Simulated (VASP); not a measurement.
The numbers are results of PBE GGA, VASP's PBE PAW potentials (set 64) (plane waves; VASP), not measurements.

The input files of a VASP run:

### POSCAR
```
Zn
1
    1.3300000000    -2.3036280000     0.0000000000
    1.3300000000     2.3036280000     0.0000000000
    0.0000000000     0.0000000000     4.9500000000
Zn
2
Direct
  0.3675933353   0.7226322286   0.2500000000
  0.6666670000   0.3333330000   0.7500000000
```

**KPOINTS**
```
kpoints
0
gamma
12 12 6
```

### INCAR
```
SYSTEM = Zn
PREC = Accurate; ENCUT = 400; LREAL = F
LASPH = T
EDIFF = 1E-6; NELM = 100; ALGO = Normal
LMAXMIX = 4
ISMEAR = 1; SIGMA = 0.1
GGA = PE
IBRION = 2; NSW = 40; ISIF = 2
EDIFFG = -0.01
LWAVE = F; LCHARG = F
```

POTCAR, in this order: Zn (PBE.64 set). Program: vasp_std.

**Question.** What does the run give for the energy per atom (σ→0), band gap (on the k-mesh)?

**Answer.** 
```json
{
  "energy per atom (σ→0)": "-1.099 eV/atom",
  "band gap (on the k-mesh)": "none (metal, semimetal or under 0.01 eV)"
}
```

OSZICAR:
```
...
DAV:   5    -0.219830310240E+01   -0.62158E-07   -0.13017E-06  8024   0.131E-02
   5 F= -.21983031E+01 E0= -.21984826E+01  d E =-.442693E-02
       N       E                     dE             d eps       ncg     rms          rms(c)
DAV:   1    -0.219828631475E+01    0.16725E-04   -0.16708E+00  9480   0.111E+01    0.386E-02
DAV:   2    -0.219849514658E+01   -0.20883E-03   -0.21917E-03 10960   0.567E-01    0.272E-02
DAV:   3    -0.219847926305E+01    0.15884E-04   -0.31334E-05 10888   0.527E-02    0.583E-03
DAV:   4    -0.219847904401E+01    0.21904E-06   -0.25653E-06  8448   0.210E-02
   6 F= -.21984790E+01 E0= -.21986515E+01  d E =-.460287E-02
```

The compound is Zn in the hcp structure. In the starting cell atoms are displaced from their ideal sites. This run relaxes the ions in a fixed cell. Symmetry was kept, so distortions that lower it aren't found.
